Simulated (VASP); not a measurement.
Level of theory: PBE GGA, VASP's PBE PAW potentials (set 64) (plane waves; VASP).

VASP ran on this input.

POSCAR:
```
SrTe
1
    0.0000000000     3.0248816180     3.0248816180
    3.0248816180     0.0000000000     3.0248816180
    3.0248816180     3.0248816180     0.0000000000
Sr Te
1 1
Direct
  1.0000000000   1.0000000000   1.0000000000
  0.5000000000   0.5000000000   0.5000000000
```

File KPOINTS:
```
Automatic mesh
0
Gamma
8 8 8
0 0 0
```

### INCAR
```
NSW=40   # most ionic steps
SYSTEM=SrTe
ENCUT=500
LCHARG=.FALSE.
IBRION=2
LREAL=.FALSE.   # projection in real space or not
PREC=Accurate
LWAVE=.FALSE.
PSTRESS=200   # kbar
SIGMA=0.05
ISMEAR=0   # Gaussian
EDIFF=1E-6   # SCF stop (eV)
LASPH=.TRUE.
LMAXMIX=4
GGA=PE
EDIFFG=-0.02
NELM=100
ALGO=Normal
ISIF=3
```

POTCAR, in this order: Sr_sv Te (PBE.64 set). Program: vasp_std.

Unless said otherwise, spin-orbit coupling is left out, though it shifts the bands of the heavy elements here.

Problem. Predict the energy per atom (σ→0) and band gap (on the k-mesh).

Solution. 
The energy per atom (σ→0) comes out as -3.645 eV/atom and the band gap (on the k-mesh) is 0.66 eV. The pressure is 19.89 GPa, close to the 200 kbar that PSTRESS sets.

OSZICAR:
```
...
DAV:   6    -0.729756666016E+01    0.65200E-01   -0.84673E-02   820   0.214E+00    0.162E+01
DAV:   7    -0.729110146659E+01    0.64652E-02   -0.11054E-01   868   0.278E+00    0.713E-01
DAV:   8    -0.729065096167E+01    0.45050E-03   -0.10878E-02   812   0.638E-01    0.247E-01
DAV:   9    -0.729082423943E+01   -0.17328E-03   -0.50924E-04   912   0.192E-01    0.809E-02
DAV:  10    -0.729087634674E+01   -0.52107E-04   -0.60001E-05   976   0.535E-02    0.193E-02
DAV:  11    -0.729088756636E+01   -0.11220E-04   -0.11584E-05   848   0.283E-02    0.100E-02
DAV:  12    -0.729088737337E+01    0.19299E-06   -0.47862E-07   584   0.554E-03
   1 F= -.38094291E+00 E0= -.38094291E+00  d E =-.380943E+00
```

The compound is SrTe, held in the rock salt structure, though at this pressure the CsCl structure is the stable one. It was relaxed first under an external pressure of 20 GPa.
